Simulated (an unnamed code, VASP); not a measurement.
## Cross-check of GaS (bilayer of GaS monolayer) between VASP and the unnamed code

One calculation is typed for both programs; each brings its own data sets and cutoff. How far apart do they land?

Method: plane waves, with VASP 6.6.1 beside it; single point at PBE with D3(BJ), in the unnamed code.

### Step 1. The starting structure

The cell holds 8 atoms: 4 Ga and 4 S. Its edges and angles: a = 3.603 Å, b = 3.603 Å, c = 29.406 Å, α = 90.0°, β = 90.0°, γ = 120.0°. As first built, before any earlier steps moved the atoms (in the runner's words): upper sheet same orientation, shifted by (0.33, 0.67). Vacuum lies along c.

### Step 2. VASP: single point, PBE with D3(BJ)

A single point gives forces, pressure and levels at one fixed geometry, so differences don't come from the geometry; what else differs is listed under the comparison.

Lines of VASP's logs that name or quote its potential files are left out.

File INCAR:

```
SYSTEM = GaS
PREC = Normal
ENCUT = 350
EDIFF = 1E-06
NELM = 120
ISMEAR = 0
SIGMA = 0.03
LREAL = .FALSE.
ALGO = Fast
GGA = PE
IVDW = 12
NBANDS = 26
LORBIT = 11
LWAVE = .FALSE.
LCHARG = .FALSE.
KPAR = 4
IDIPOL = 3
LDIPOL = .TRUE.
DIPOL = 0.5 0.5 0.5
```

File POSCAR:

```
GaS
1.0
    3.6031627754      0.0000000000      0.0000000000
   -1.8015813877      3.1204304975      0.0000000000
    0.0000000000      0.0000000000     29.4062639824
Ga S
4 4
Direct
    0.3333333300      0.6666666700      0.3230769229
    0.3333333300      0.6666666700      0.4065175509
    0.6666666700      0.3333333300      0.5934879902
    0.6666666700      0.3333333300      0.6769223868
    0.6666666700      0.3333333300      0.2856389548
    0.6666666700      0.3333333300      0.4438662532
    0.0000000000      0.0000000000      0.5561293321
    0.0000000000      0.0000000000      0.7143606091
```

File KPOINTS:

```
Automatic mesh
0
Gamma
12 12 1
0 0 0
```

PAW data sets: Ga and S (PBE family, release 64).

Started as:

```console
mpirun -np 4 vasp_std
```

Numbers of over 12 decimals in the logs are rounded to 6 here.

Log:

```text
[banner, memory and clock lines left out]
running    4 mpi-ranks, on    1 nodes
 distrk:  each k-point on    1 cores,    4 groups
 distr:  one band on    1 cores,    1 groups

 POSCAR found type information on POSCAR GaS
 POSCAR found :  2 types and       8 ions
 LDA part: xc-table for (Slater+PW92), standard interpolation
 POSCAR, INCAR and KPOINTS ok, starting setup
 FFT: planning ... GRIDC
 FFT: planning ... GRID_SOFT
 FFT: planning ... GRID
 WAVECAR not read
 entering main loop
       N       E                     dE             d eps       ncg     rms          rms(c)
DAV:   1     0.203370924888E+03    0.20337E+03   -0.10361E+04   988   0.774E+02
DAV:   2    -0.826004717884E+01   -0.21163E+03   -0.20550E+03  1446   0.173E+02
DAV:   3    -0.335619397738E+02   -0.25302E+02   -0.25098E+02  1266   0.652E+01
DAV:   4    -0.343618720974E+02   -0.79993E+00   -0.79793E+00  1352   0.136E+01
DAV:   5    -0.343878657541E+02   -0.25994E-01   -0.25979E-01  1312   0.245E+00    0.132E+01
RMM:   6    -0.334495285009E+02    0.93834E+00   -0.14499E+00  1016   0.435E+00    0.857E+00
RMM:   7    -0.333867400688E+02    0.62788E-01   -0.14516E+00  1071   0.445E+00    0.172E+00
RMM:   8    -0.333252448529E+02    0.61495E-01   -0.21214E-01  1080   0.203E+00    0.310E-01
RMM:   9    -0.333264045780E+02   -0.11597E-02   -0.16599E-02  1191   0.731E-01    0.146E-01
RMM:  10    -0.333265091116E+02   -0.10453E-03   -0.44252E-03  1351   0.327E-01    0.602E-02
RMM:  11    -0.333266233720E+02   -0.11426E-03   -0.71577E-04  1345   0.141E-01    0.331E-02
RMM:  12    -0.333267026660E+02   -0.79294E-04   -0.18537E-04  1292   0.625E-02    0.961E-03
RMM:  13    -0.333267642608E+02   -0.61595E-04   -0.60007E-05  1376   0.300E-02    0.607E-03
RMM:  14    -0.333268601744E+02   -0.95914E-04   -0.13618E-05  1199   0.151E-02    0.503E-03
RMM:  15    -0.333268925655E+02   -0.32391E-04   -0.58078E-06  1026   0.862E-03    0.439E-03
RMM:  16    -0.333269279071E+02   -0.35342E-04   -0.98263E-06  1118   0.916E-03    0.653E-03
RMM:  17    -0.333269346329E+02   -0.67258E-05   -0.12414E-06   900   0.424E-03    0.181E-03
RMM:  18    -0.333269372215E+02   -0.25886E-05   -0.33077E-07   777   0.229E-03    0.582E-04
RMM:  19    -0.333269444396E+02   -0.72181E-05   -0.27032E-07   671   0.186E-03    0.117E-03
RMM:  20    -0.333269476226E+02   -0.31829E-05   -0.84283E-08   497   0.133E-03    0.567E-04
RMM:  21    -0.333269503540E+02   -0.27314E-05   -0.12701E-07   520   0.135E-03    0.583E-04
RMM:  22    -0.333269509492E+02   -0.59522E-06   -0.48936E-08   416   0.113E-03
   1 F= -.35204503E+02 E0= -.35204503E+02  d E =-.245963E-15
```

OUTCAR, selected parts (step 2):

```text
ion  position               nearest neighbor table
   1  0.333  0.667  0.323-   5 2.35   5 2.35   5 2.35   2 2.45
   2  0.333  0.667  0.407-   6 2.35   6 2.35   6 2.35   1 2.45
   3  0.667  0.333  0.593-   7 2.35   7 2.35   7 2.35   4 2.45
   4  0.667  0.333  0.677-   8 2.35   8 2.35   8 2.35   3 2.45
   5  0.667  0.333  0.286-   1 2.35   1 2.35   1 2.35
   6  0.667  0.333  0.444-   2 2.35   2 2.35   2 2.35
   7  0.000  0.000  0.556-   3 2.35   3 2.35   3 2.35
   8  0.000  0.000  0.714-   4 2.35   4 2.35   4 2.35

  LATTYP: Found a hexagonal cell.
 ALAT       =     3.6031627754
 C/A-ratio  =     8.1612366178

 Subroutine GETGRP returns: Found  6 space group operations
 (whereof  6 operations were pure point group operations)

The static configuration has the point symmetry C_3v.

 Found     19 irreducible k-points:

   k-points           NKPTS =     19   k-points in BZ     NKDIM =     19   number of bands    NBANDS=     26

   dimension x,y,z NGX =    16 NGY =   16 NGZ =  140
   dimension x,y,z NGXF=    32 NGYF=   32 NGZF=  280

   ENCUT  =  350.0 eV  25.72 Ry    5.07 a.u.   5.50  5.50 44.86*2*pi/ulx,y,z

   NELECT =      36.0000    total number of electrons

 k-points in reciprocal lattice and weights: Automatic mesh
   0.00000000  0.00000000  0.00000000       0.007
   0.08333333  0.00000000  0.00000000       0.042
   0.16666667  0.00000000  0.00000000       0.042
   0.25000000  0.00000000  0.00000000       0.042
   0.33333333  0.00000000  0.00000000       0.042
   0.41666667  0.00000000  0.00000000       0.042
   0.50000000  0.00000000  0.00000000       0.021
   0.08333333  0.08333333  0.00000000       0.042
   0.16666667  0.08333333  0.00000000       0.083
[...]
0.33333333  0.25000000  0.00000000       0.083
   0.33333333  0.33333333  0.00000000       0.014

 dipolmoment           0.000000      0.000000     -0.000413 electrons x Angstroem

 average (electrostatic) potential at core
       1 -18.6393       2 -18.6491       3 -18.6558       4 -18.6469       5 -92.7390
       6 -92.7585       7 -92.7639       8 -92.7457

 E-fermi :  -1.5501

 k-point     1 :       0.0000    0.0000    0.0000
  band No.  band energies     occupation
    ...
     14      -2.7028      2.00000
     15      -2.6795      2.00000
     16      -2.6795      2.00000
     17      -2.3436      2.00000
     18      -1.7428      2.00000
     19       0.5197      0.00000
     20       0.8476      0.00000
     21       1.6827      0.00000
     22       1.7231      0.00000
     23       3.4367      0.00000
    ...

 k-point     2 :       0.0833    0.0000    0.0000
  band No.  band energies     occupation
    ...
     14      -2.8806      2.00000
     15      -2.8028      2.00000
     16      -2.7745      2.00000
     17      -2.2144      2.00000
     18      -1.7109      2.00000
     19       0.9345      0.00000
     20       1.1944      0.00000
     21       2.0603      0.00000
     22       2.1012      0.00000
     23       3.1108      0.00000
    ...

 k-point     3 :       0.1667    0.0000    0.0000
  band No.  band energies     occupation
    ...
     14      -3.1516      2.00000
     15      -3.0539      2.00000
     16      -3.0165      2.00000
     17      -2.1293      2.00000
     18      -1.7472      2.00000
     19       1.5149      0.00000
     20       1.6363      0.00000
     21       1.9481      0.00000
     22       2.0088      0.00000
     23       3.3265      0.00000
    ...

 Edisp (eV)   -1.87755

  Total      -0.07280    -0.07280    -0.19613     0.00000    -0.00000     0.00000
  in kB      -0.35279    -0.35279    -0.95044     0.00000    -0.00000     0.00000
  external pressure =       -0.55 kB  Pullay stress =        0.00 kB

  energy-cutoff  :      350.00
  volume of cell :      330.63
      direct lattice vectors                 reciprocal lattice vectors
     3.603162775  0.000000000  0.000000000     0.277533951  0.160234301  0.000000000
    -1.801581388  3.120430498  0.000000000     0.000000000  0.320468602  0.000000000
     0.000000000  0.000000000 29.406263982     0.000000000  0.000000000  0.034006360

 POSITION                                       TOTAL-FORCE (eV/Angst)
 -----------------------------------------------------------------------------------
     -0.00000      2.08029      9.50049         0.000000      0.000000      0.004427
     -0.00000      2.08029     11.95416        -0.000000     -0.000000      0.012944
      1.80158      1.04014     17.45226         0.000000     -0.000000     -0.015127
      1.80158      1.04014     19.90576        -0.000000      0.000000     -0.003709
      1.80158      1.04014      8.39957         0.000000      0.000000     -0.010262
      1.80158      1.04014     13.05245         0.000000     -0.000000      0.051868
      0.00000      0.00000     16.35369         0.000000     -0.000000     -0.050081
      0.00000      0.00000     21.00668        -0.000000     -0.000000      0.009940
 -----------------------------------------------------------------------------------
    total drift:                                0.000001      0.000010      0.000823

  FREE ENERGIE OF THE ION-ELECTRON SYSTEM (eV)
  ---------------------------------------------------
  free  energy   TOTEN  =       -35.2045029576 eV

  energy  without entropy=      -35.2045029576  energy(sigma->0) =      -35.20450296

 vacuum level on the upper side and lower side of the slab         4.086         4.093

 total charge
# of ion       s       p       d       tot
------------------------------------------
    1        1.081   1.148   0.159   2.388
    2        1.081   1.150   0.160   2.391
    3        1.081   1.149   0.159   2.390
    4        1.081   1.148   0.159   2.388
    5        1.349   2.371   0.000   3.720
    6        1.350   2.372   0.000   3.721
    7        1.350   2.371   0.000   3.721
    8        1.349   2.371   0.000   3.720
--------------------------------------------------
tot          9.723  14.078   0.637  24.439

[... 3 further parts left out ...]
```

The data set Ga keeps the semicore shell frozen, which is cheaper and a little less accurate.

### Step 3. The unnamed code: single point, PBE with D3(BJ)

The unnamed code runs on its default PAW (the set named soft_2) files.

The same cell, functional, mesh and smearing now go to the unnamed code, which takes its cutoff from its data sets.

File input.yaml:

```yaml
crystal:
  lattice:
    - [3.6031627754, 0.0, 0.0]
    - [-1.8015813877, 3.1204304975, 0.0]
    - [0.0, 0.0, 29.4062639824]
  atoms:
    - { symbol: Ga, position: [0.33333333, 0.66666667, 0.3230769229] }
    - { symbol: Ga, position: [0.33333333, 0.66666667, 0.4065175509] }
    - { symbol: Ga, position: [0.66666667, 0.33333333, 0.5934879902] }
    - { symbol: Ga, position: [0.66666667, 0.33333333, 0.6769223868] }
    - { symbol: S, position: [0.66666667, 0.33333333, 0.2856389548] }
    - { symbol: S, position: [0.66666667, 0.33333333, 0.4438662532] }
    - { symbol: S, position: [0.0, 0.0, 0.5561293321] }
    - { symbol: S, position: [0.0, 0.0, 0.7143606091] }
hamiltonian:
  xc: pbe
  pseudopotentials: { kind: paw }
  dispersion: d3bj
kpoints:
  mp_grid: { grid: [12, 12, 1] }
scf:
  occupations: { method: gaussian, width: 0.03 }
  n_extra_bands: 6
efield:
  axis: 3
  dipole_correction: true
  ramp_width: 0.04
output:
  forces: true
  eigenvalues: true
```

Started as:

```console
dft run input.yaml --threads 4 --pin off --max-ram 9216MiB --backend cpu --events-out ev --progress --plain --runs-dir out
```

Log:

```text
scf.n_extra_bands = 6 over 38 filled bands (N_el = 76.0): the run solves 44 bands
Engine: dft, aarch64-unknown-linux-gnu
Pseudopotentials: kind: paw
Pseudopotential: Ga, paw, valence charge 13, recommended cutoff 420 eV (normal), Ga.paw
Pseudopotential: S, paw, valence charge 6, recommended cutoff 420 eV (normal), S.paw
Functional definition: PBE
  parameter kappa = 0.804
  parameter beta = 0.066725
  exchange = pbe_x(kappa = kappa, mu = beta*pi^2/3)
  correlation = pbe_c(beta = beta)
Crystal: 8 atoms, lattice volume = 330.627 Å³
Basis set: ecut = 420 eV, 6375 PW (Γ), exchange–correlation on 50×50×400 points (8 copies of the dense FFT grid, shifted against one another)
Bands: 44, of which v1, the nominal top of the filled ones, is band 38 counted from 1 (37 counted from 0)
Symmetry: 6 space group operations
Space group: P3m1 (ITA 156), of the structure as read, at distance tolerance 6.9e-5 Å
k-points: 19 of 144 (time reversal used)
Non-local potential: Ga, projectors of the file, l = 0: 2, l = 1: 2, l = 2: 3, l = 3: 1
Non-local potential: S, projectors of the file, l = 0: 2, l = 1: 2, l = 2: 2
PAW form: soft (Blöchl's): semilocal exchange-correlation on the pseudo side does not see the compensation charge
PAW one-centre angular grid: Ga, 590 points (default); XC on 64 Gauss nodes
PAW one-centre angular grid: S, 110 points (default); XC on 64 Gauss nodes
Initial density: superposition of atomic densities (neutral atoms: chi_scale 0, normalization atom), corrected by the library's trained network
Initial wavefunctions: pseudopotential atomic-orbital guess
Functional: x = pbe(κ = 0.804, μ = 0.219515), c = pbe(β = 0.066725)
SCF iter   1: F=—  HF=-18747.439936 eV  |F-HF|=—  |Δ(HF+E_count)|=         —  Δρ=1.32e-3  dr2=2.87e-2  ethr=1.77e-3  p=0.001 e·Å  D=2.99e-4 V/Å  ΔV_dip=-0.01 eV  dr2_dipole=5.18e-7  V_vac-E_F(+/−)=5.13/5.14 eV  ⟨swp⟩=7.1  Hψ=3383  notcnv=0
efield: sawtooth ramp at fractional position 0.9800 (placed from the atoms, in the widest stretch of the axis that holds none; the zero of the levels goes with the place), width 0.0400; the density the first Hamiltonian is built on has a dipole p = 0.001 e·Å; the dipole correction subtracts the counter field D = 2.99e-4 V/Å, which shifts the + side's vacuum level by -0.01 eV against the − side's; the planar-averaged density in the ramp window peaks in size at 1.5e-5 e/Å³
preconditioner: auto → Resta (q_TF=auto, 2.135 Å⁻¹)  ε∞=2.7  [insulator: Δε(μ)=2.170 eV  Ē_g=13.667 eV  σ=0.030 eV  W_gap=1.00  n_scr=60 (ndim 8)  ℏωp=17.8 eV  f_vac=0.469  D(μ)=0.00/eV (n_scr^D=0)  ε∞_Penn≈2.7  vacuum switching on, ρ_ref=1.4e-2 e/Å³]
SCF iter   2: F=—  HF=-18747.439247 eV  |F-HF|=—  |Δ(HF+E_count)|=   6.89e-4  Δρ=8.86e-4  dr2=1.36e-2  ethr=3.77e-5  p=0.001 e·Å  D=4.15e-4 V/Å  ΔV_dip=-0.01 eV  dr2_dipole=9.72e-7  V_vac-E_F(+/−)=4.94/4.95 eV  ⟨swp⟩=3.0  Hψ=1821  notcnv=0  defer=38
SCF iter   3: F=—  HF=-18747.437858 eV  |F-HF|=—  |Δ(HF+E_count)|=   1.39e-3  Δρ=4.39e-4  dr2=6.03e-4  ethr=1.79e-5  p=0.001 e·Å  D=2.93e-4 V/Å  ΔV_dip=-0.01 eV  dr2_dipole=8.93e-11  V_vac-E_F(+/−)=4.99/5.00 eV  ⟨swp⟩=2.1  Hψ=997  notcnv=0  defer=38
SCF iter   4: F=—  HF=-18747.438334 eV  |F-HF|=—  |Δ(HF+E_count)|=   4.76e-4  Δρ=1.02e-4  dr2=3.11e-5  ethr=7.93e-7  p=0.000 e·Å  D=2.69e-4 V/Å  ΔV_dip=-0.01 eV  dr2_dipole=1.46e-8  V_vac-E_F(+/−)=4.95/4.96 eV  ⟨swp⟩=2.5  Hψ=1496  notcnv=0  defer=38
SCF iter   5: F=—  HF=-18747.438376 eV  |F-HF|=—  |Δ(HF+E_count)|=   4.25e-5  Δρ=3.94e-5  dr2=5.94e-6  ethr=4.09e-8  p=0.000 e·Å  D=2.31e-4 V/Å  ΔV_dip=-0.01 eV  dr2_dipole=3.41e-8  V_vac-E_F(+/−)=4.94/4.95 eV  ⟨swp⟩=2.0  Hψ=1524  notcnv=0  defer=38
SCF iter   6: F=—  HF=-18747.438378 eV  |F-HF|=—  |Δ(HF+E_count)|=   2.09e-6  Δρ=1.45e-5  dr2=1.17e-6  ethr=7.82e-9  p=0.000 e·Å  D=2.72e-4 V/Å  ΔV_dip=-0.01 eV  dr2_dipole=2.78e-8  V_vac-E_F(+/−)=4.94/4.95 eV  ⟨swp⟩=2.0  Hψ=1520  notcnv=0  defer=38
SCF iter   7: F=—  HF=-18747.438379 eV  |F-HF|=—  |Δ(HF+E_count)|=   5.59e-7  Δρ=5.72e-6  dr2=1.59e-7  ethr=1.53e-9  p=0.000 e·Å  D=2.32e-4 V/Å  ΔV_dip=-0.01 eV  dr2_dipole=3.87e-8  V_vac-E_F(+/−)=4.94/4.95 eV  ⟨swp⟩=2.9  Hψ=1515  notcnv=0  defer=38
SCF iter   8: F=—  HF=-18747.438379 eV  |F-HF|=—  |Δ(HF+E_count)|=   2.21e-7  Δρ=2.71e-6  dr2=1.07e-7  ethr=1.32e-10  p=0.001 e·Å  D=2.84e-4 V/Å  ΔV_dip=-0.01 eV  dr2_dipole=5.89e-8  V_vac-E_F(+/−)=4.94/4.95 eV  ⟨swp⟩=12.2  Hψ=3797  notcnv=0
SCF iter   9: F=-18747.438379 eV  HF=-18747.438379 eV  |F-HF|=6.35e-9  |Δ(HF+E_count)|=   2.17e-8  Δρ=9.17e-7  dr2=5.34e-9  ethr=1.32e-10  p=0.000 e·Å  D=2.54e-4 V/Å  ΔV_dip=-0.01 eV  dr2_dipole=5.33e-10  V_vac-E_F(+/−)=4.94/4.95 eV  ⟨swp⟩=4.9  Hψ=2660  notcnv=0
SCF 1 converged in 9 iterations: F = -18747.438379 eV  dr2 = 5.34e-9
  greatest PAW one-centre occupation: 0.995 electrons in one spin orbital (limit 2), on the Ga atom at site 3 (counted from 0), in its partial waves of l = 2
SCF converged after 9 iterations
Free energy (F): -18747.438379 eV
Harris-Foulkes:  -18747.438379 eV  (|F-HF|=6.35e-9)
Internal energy: -18747.438379 eV  (E = F + TS)
E sigma→0 (E₀):  -18747.438379 eV
Fermi energy:    1.269286 eV
Dipole field:    D = 0.000278 V/Å  (p = 0.000508 e·Å, saw-weighted, corrected)
Work function:   Φ+ = 4.9394 eV   Φ− = 4.9475 eV
Levels:          The Fermi level and band energies are counted from a zero that moves with the ramp; work functions are not
--- Per-component energies (eV) ---
  E_band       = -746.333168
  E_kinetic    = 886.605734
  E_local      = -64790.881127  (includes V_loc(G=0)·N_el)
  E_nonlocal   = 1815.236733
  E_hartree    = 31794.934953
  E_xc         = -662.640488
  E_vxc        = -578.766880  (∫ρ·V_xc dr)
  E_paw        = -10358.738680  (= ΣΔE_a)
  E_vpaw       = -1668.393442  (= ΣTr[D̂ρ^β])
  E_aug_tail   = -0.000419  (compensation charges beyond the density's cutoff)
  E_efield     = 0.000000  (sawtooth field / dipole correction)
  E_vefield    = -0.000000  (∫n·V_field dr)
  E_ewald      = 22569.922730
  E_disp       = -1.877815  (pairwise vdW)
  E_smearing   = -0.000000  (= −TS)
  E_closure    = -0.000000  (closes the sum)
  Σ components = -18747.438379   (vs F -18747.438379, Δ=0.00e0)
--- Forces (eV/Å), atoms counted from 1 ---
  atom   1  Ga     0.00000000    -0.00000000    -0.09084115
  atom   2  Ga     0.00000000    -0.00000000     0.11071611
  atom   3  Ga    -0.00000000    -0.00000000    -0.11195801
  atom   4  Ga     0.00000000    -0.00000000     0.09160570
  atom   5  S      0.00000000     0.00000000     0.12390772
  atom   6  S      0.00000000     0.00000000    -0.08450374
  atom   7  S      0.00000000     0.00000000     0.08520701
  atom   8  S      0.00000000     0.00000000    -0.12413430
  max |Σ_I F_I| component: 6.64e-7 eV/Å
--- Band table (eV; the first three rows and the last of 19) ---
  k-point 0: bands = [... 34 lower, -0.7699, -0.7699, -0.4558, 0.1439, 2.3706, 2.6998, 3.5459, 3.5867, ... 2 higher]
  k-point 1: bands = [... 34 lower, -0.8938, -0.8649, -0.3272, 0.1754, 2.7862, 3.0462, 3.9228, 3.9639, ... 2 higher]
  k-point 2: bands = [... 34 lower, -1.1451, -1.1072, -0.2450, 0.1370, 3.3649, 3.4864, 3.8109, 3.8712, ... 2 higher]
  k-point 18: bands = [... 34 lower, -1.6738, -1.6258, -1.4302, -1.3712, 2.6408, 2.6714, 3.7473, 3.7529, ... 2 higher]
```

The job ended after 8.6 s (4 threads of Arm Neoverse V2, shared host; peak memory 0.75 GiB; 33 s of CPU time).

The column dr2 measures how far the density is from self-consistency, as an energy; F and HF (Harris–Foulkes) agree once it is small.

### Step 4. Comparison

Known differences besides the potentials themselves: the data sets hold 76 valence electrons in the unnamed code (default PAW (the set named soft_2) files) and 36 in VASP; the cutoff is 420 eV in the unnamed code and 350 eV in VASP (PREC = Normal); VASP leaves aspherical gradient terms in its spheres out (LASPH is not set), the unnamed code keeps them. Total energies have different zeros and are not compared.

Both answers:

| quantity | unnamed code | VASP | difference |
| --- | --- | --- | --- |
| gap on the k mesh (eV) | 2.188 | 2.189 | -0.002 |

At this near-relaxed geometry the largest component of a force difference is 136 meV/Å. A gap on the mesh is an upper bound, since the band edges may lie between its points.

### Step 5. What the set-up changes

Further runs change the set-up of one program: the unnamed code's method, potentials or start, or VASP's data sets, cutoff or form of LDA. The table gives the unnamed code less VASP for each quantity, since a change that brings one quantity closer may part another.

| run | r.m.s. force difference (meV/Å) | gap on the k mesh (eV) |
| --- | --- | --- |
| as above | 68 | -0.0017 |
| norm-conserving potentials (cutoff 1088 eV) | 69 | 0.0039 |

The further unnamed-code run took 33 s on 4 threads of Arm Neoverse V2, shared host.

### Step 6. Outcome

| Quantity | Value |
| --- | --- |
| r.m.s. force difference (single point, PBE with D3(BJ)) | 68 meV/Å |

**Reading.** The r.m.s. force difference is 68 meV/Å (single point, PBE with D3(BJ)), beyond the 12 meV/Å picked in this series as the mark of a large difference. Single point, PBE with D3(BJ), norm-conserving potentials (cutoff 1088 eV): the difference in gap on the k mesh goes from -0.0017 to 0.0039 eV. 1 further run of this series is not shown here. How closely two codes agree says nothing of how well the functional describes the real material.

[Lines on the potential files, build, host, timing and source positions are cut from VASP's logs without a mark.]

[Logs are printed without paths, hosts, clocks, repeated set-up lines and the standing remarks that a program may print on its own settings, such as how far it seeks lower states.]

[Hosts, paths, dates, database ids (printed as entryN), source tags and the programs' standing remarks are cut or masked in the printed files.]
